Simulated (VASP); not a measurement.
Calculation: LDA (Ceperley-Alder, Perdew-Zunger), VASP's LDA PAW potentials (set 64) (plane waves; VASP 6.6.1).

A VASP calculation is set up with these files.

### INCAR
```
SYSTEM=Sc
PREC=Accurate; ENCUT=300; LREAL=.FALSE.
LASPH=.TRUE.
EDIFF=1E-6; NELM=100; ALGO=Normal
LMAXMIX=4
ISMEAR=0; SIGMA=0.136
ISPIN=2
ISIF=2
LWAVE=.FALSE.; LCHARG=.FALSE.; LORBIT=11
```

File KPOINTS:
```
Regular mesh
0
gamma
6 6 3
```

POSCAR:
```
Sc
1
    3.2912200000     0.0000000000     0.0000000000
   -1.6456100000     2.8502800000     0.0000000000
    0.0000000000     0.0000000000     5.3325700000
Sc
2
Direct
  0.3267910000   0.6553130000   0.2540280000
  0.6732090000   0.3446870000   0.7459720000
```

POTCAR, in this order: Sc_sv (LDA.64 set). Program: vasp_std. The INCAR's line for the spin-polarised start is left out here.

Output of the run:

OUTCAR:
```
 ion  position               nearest neighbor table
   1  0.327  0.655  0.254-   2 3.22   2 3.22   2 3.28   2 3.29   2 3.29   2 3.35
   2  0.673  0.345  0.746-   1 3.22   1 3.22   1 3.28   1 3.29   1 3.29   1 3.35
  LATTYP: Found a hexagonal cell.
 ALAT       =     3.2912200000
 C/A-ratio  =     1.6202411264
 Subroutine PRICEL returns:
 Original cell was already a primitive cell.
 Subroutine GETGRP returns: Found  2 space group operations
The static configuration has the point symmetry S_2 .
The dynamic configuration has the point symmetry S_2 .
The overall configuration has the point symmetry S_2 .
 Subroutine INISYM returns: Found  2 space group operations
 Subroutine IBZKPT returns following result:
 Found     56 irreducible k-points:

 Following reciprocal coordinates:
            Coordinates               Weight
  0.000000  0.000000  0.000000      1.000000
  0.166667  0.000000  0.000000      2.000000
  0.000000  0.166667  0.000000      2.000000
 -0.166667  0.166667  0.000000      2.000000
  0.333333  0.000000  0.000000      2.000000
  0.000000  0.333333  0.000000      2.000000
 -0.333333  0.333333  0.000000      2.000000
  0.500000  0.000000  0.000000      1.000000
  0.000000  0.500000  0.000000      1.000000
  0.500000  0.500000  0.000000      1.000000
  0.166667  0.166667  0.000000      2.000000
 -0.166667  0.333333  0.000000      2.000000
 -0.333333  0.166667  0.000000      2.000000
  0.333333  0.166667  0.000000      2.000000
 -0.166667  0.500000  0.000000      2.000000
  0.500000  0.333333  0.000000      2.000000
 -0.333333  0.500000  0.000000      2.000000
  0.166667  0.333333  0.000000      2.000000
  0.500000 -0.166667  0.000000      2.000000
  0.333333  0.333333  0.000000      2.000000
  0.000000  0.000000  0.333333      2.000000
  0.166667  0.000000  0.333333      2.000000
...
```

File OSZICAR:
```
       N       E                     dE             d eps       ncg     rms          rms(c)
DAV:   1     0.272179902198E+03    0.27218E+03   -0.89951E+03  3816   0.989E+02
DAV:   2    -0.196643946723E+01   -0.27415E+03   -0.26997E+03  4920   0.609E+02
DAV:   3    -0.144152849725E+02   -0.12449E+02   -0.11978E+02  5984   0.134E+02
DAV:   4    -0.145579019799E+02   -0.14262E+00   -0.14162E+00  5112   0.127E+01
DAV:   5    -0.145600593980E+02   -0.21574E-02   -0.21572E-02  6056   0.177E+00    0.964E+00
DAV:   6    -0.134738261476E+02    0.10862E+01   -0.31686E+00  4576   0.209E+01    0.312E+00
DAV:   7    -0.133643951504E+02    0.10943E+00   -0.57337E-01  5224   0.814E+00    0.163E+00
DAV:   8    -0.133557081309E+02    0.86870E-02   -0.32659E-02  5424   0.162E+00    0.657E-01
DAV:   9    -0.133535744376E+02    0.21337E-02   -0.37216E-03  5040   0.741E-01    0.427E-01
DAV:  10    -0.133550210858E+02   -0.14466E-02   -0.36997E-03  5312   0.660E-01    0.130E-01
DAV:  11    -0.133559752729E+02   -0.95419E-03   -0.60502E-04  5688   0.189E-01    0.101E-01
DAV:  12    -0.133567734857E+02   -0.79821E-03   -0.71840E-04  5664   0.187E-01    0.356E-02
DAV:  13    -0.133568667082E+02   -0.93223E-04   -0.76114E-05  4920   0.533E-02    0.171E-02
DAV:  14    -0.133568855039E+02   -0.18796E-04   -0.24472E-05  4048   0.394E-02    0.616E-03
DAV:  15    -0.133568865332E+02   -0.10293E-05   -0.16157E-06  2960   0.173E-02    0.249E-03
DAV:  16    -0.133568866689E+02   -0.13575E-06   -0.44799E-07  2240   0.122E-02
   1 F= -.13356887E+02 E0= -.13336396E+02  d E =-.409822E-01  mag=     0.0002
```

**OUTCAR**
```
------------------------ aborting loop because EDIFF is reached ----------------------------------------
  FORCE on cell =-STRESS in cart. coord.  units (eV):
  Direction    XX          YY          ZZ          XY          YZ          ZX
  --------------------------------------------------------------------------------------
  Total       -1.4728368     -1.6025146     -2.2757075      0.0054199     -0.0159516     -0.0014316
  in kB      -47.1719914    -51.3253080    -72.8863185      0.1735869     -0.5108965     -0.0458520
  external PRESSURE =     -57.1278726 kB  Pullay stress =       0.0000000 kB
  volume of cell :       50.02
      direct lattice vectors                 reciprocal lattice vectors
     3.291220000  0.000000000  0.000000000     0.303838698  0.175421362  0.000000000
    -1.645610000  2.850280000  0.000000000     0.000000000  0.350842724  0.000000000
     0.000000000  0.000000000  5.332570000     0.000000000  0.000000000  0.187526840
 POSITION                                       TOTAL-FORCE (eV/Angst)
 -----------------------------------------------------------------------------------
     -0.00285      1.86783      1.35462         0.006536      0.068403     -0.108171
      1.64846      0.98245      3.97795        -0.006536     -0.068403      0.108171
 -----------------------------------------------------------------------------------
    total drift:                                0.000000     -0.000000     -0.000000
  FREE ENERGIE OF THE ION-ELECTRON SYSTEM (eV)
  ---------------------------------------------------
  free  energy   TOTEN  =       -13.3568866689 eV

  energy  without entropy=      -13.3159045093  energy(sigma->0) =      -13.33639559

 total charge

# of ion       s       p       d       tot
------------------------------------------
    1        2.279   6.094   1.022   9.396
    2        2.279   6.094   1.022   9.396
--------------------------------------------------
tot          4.558  12.189   2.045  18.792

 magnetization (x)

# of ion       s       p       d       tot
------------------------------------------
    1        0.000   0.000   0.000   0.000
    2        0.000   0.000   0.000   0.000
--------------------------------------------------
tot          0.000   0.000   0.000   0.000
```
(Selected blocks of OUTCAR.)

At this cut-off the stress carries a Pulay error, which pulls relaxed volumes low. The run has a spin-polarised start.

The structure comes from a computed database's Sc entry; how it stands against other phases isn't given here. The cell was not relaxed at this level, atoms are displaced from their ideal sites. The k-mesh is coarse (spacing up to 0.39 per Å, 2π included), so the numbers may not be converged in it. The run is one of a series of settings (GGA removed, POTCAR Sc_sv (LDA.64 set) against the base run), some of them coarse on purpose.
